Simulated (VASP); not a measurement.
VASP runs on Hg (atoms displaced from the space group 191 structure) share one base input (LDA (Ceperley-Alder, Perdew-Zunger), plane waves, VASP's LDA PAW potentials (set 64)) and change the settings named in each case.

### POSCAR
```
Hg
1
    5.4667000000     0.0000000000     0.0000000000
   -2.7333500000     4.7343010000     0.0000000000
    0.0000000000     0.0000000000     3.1852200000
Hg
3
Direct
  0.3030270000   0.6589520000   0.4828880000
  0.6780850000   0.3406730000   0.4974520000
  0.0188880000   0.0003750000   0.0196590000
```

INCAR:
```
ALGO  =  Normal
EDIFF  =  1E-6
ENCUT  =  300
ISIF  =  2
ISMEAR  =  -1
LASPH  =  .True.
LCHARG  =  .False.
LMAXMIX  =  6
LREAL  =  .False.
LWAVE  =  .False.
NELM  =  100
PREC  =  Accurate
SIGMA  =  0.1
SYSTEM  =  Hg
```

KPOINTS:
```
Automatic mesh
0
G
  5 5 7
```

POTCAR, in this order: Hg (LDA.64 set). Program: vasp_std.

```
change                                                                                                                          E(σ→0) (eV/atom)  pressure (GPa)  largest force (eV/Å)  −TS (eV)
------------------------------------------------------------------------------------------------------------------------------  ----------------  --------------  --------------------  --------
base run                                                                                                                                 -0.8553           -4.77                 0.266   -0.0152
GGA = PS, POTCAR Hg (PBE.64 set)                                                                                                         -0.5186             [?]                   [?]       [?]
GGA_COMPAT = .FALSE., LNONCOLLINEAR = .TRUE., LSORBIT = .TRUE., MAGMOM = 0.0 0.0 0.0 0.0 0.0 0.0 0.0 0.0 0.0, program vasp_ncl           -1.0980           -5.43                 0.232   -0.0158
KPOINTS 3×3×5 Γ-centred mesh                                                                                                             -0.8195           -4.38                 0.261   -0.0422
```

Fill in the missing entries.

- GGA = PS, POTCAR Hg (PBE.64 set), pressure (GPa): -2.80
- GGA = PS, POTCAR Hg (PBE.64 set), largest force (eV/Å): 0.327
- GGA = PS, POTCAR Hg (PBE.64 set), −TS (eV): -0.0151

Energies of different potentials or functionals have different zeros. Unless said otherwise, spin-orbit coupling is left out, though it shifts the bands of the heavy elements here.

Left out are runs that ran out of time, are held back, or changed the cell or the kind of run, fixed moments of cells without a moment, rows past the twelfth, gaps on odd meshes, pressures of charged cells and columns that move by less than the noise.

The structure comes from a computed database's Hg entry; how it stands against other phases isn't given here. The cell was not relaxed at this level, its atoms were moved at random.
